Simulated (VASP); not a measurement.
OSZICAR of a VASP run on Li (bcc):

File OSZICAR:
```
       N       E                     dE             d eps       ncg     rms          rms(c)
DAV:   1     0.782925995049E+00    0.78293E+00   -0.78089E+02  2480   0.457E+02
DAV:   2    -0.176366498984E+01   -0.25466E+01   -0.24159E+01  3415   0.617E+01
DAV:   3    -0.189962461771E+01   -0.13596E+00   -0.13537E+00  3035   0.978E+00
DAV:   4    -0.190312082665E+01   -0.34962E-02   -0.34964E-02  3265   0.150E+00
DAV:   5    -0.190315332885E+01   -0.32502E-04   -0.32502E-04  3120   0.131E-01    0.195E-01
DAV:   6    -0.190213175520E+01    0.10216E-02   -0.32162E-04  3850   0.105E-01    0.113E-01
DAV:   7    -0.190167516588E+01    0.45659E-03   -0.76065E-04  3940   0.171E-01    0.292E-02
DAV:   8    -0.190167387153E+01    0.12943E-05   -0.10284E-05  2520   0.408E-02    0.121E-03
DAV:   9    -0.190167142959E+01    0.24419E-05   -0.66624E-07  3735   0.106E-02    0.473E-04
DAV:  10    -0.190167023862E+01    0.11910E-05   -0.34122E-08  1415   0.220E-03    0.670E-04
DAV:  11    -0.190167043928E+01   -0.20066E-06   -0.70477E-09  1310   0.128E-03    0.327E-05
DAV:  12    -0.190167045747E+01   -0.18188E-07   -0.11149E-09  1270   0.532E-04
   1 F= -.19016705E+01 E0= -.19015931E+01  d E =-.232020E-03
```

Task: Which electronic solver shows in the log?

Result: It is blocked Davidson (ALGO = Normal, or the opening steps of other solvers). The INCAR had ALGO = Normal.

Task: Can the final energy be trusted as converged?

Result: The run converged. It stopped with EDIFF = 1E-7, NELM = 100 (PBE GGA, plane waves, VASP's PBE PAW potentials (set 64)).

The compound is Li in the bcc structure. This cell was strained or had an atom moved on purpose.
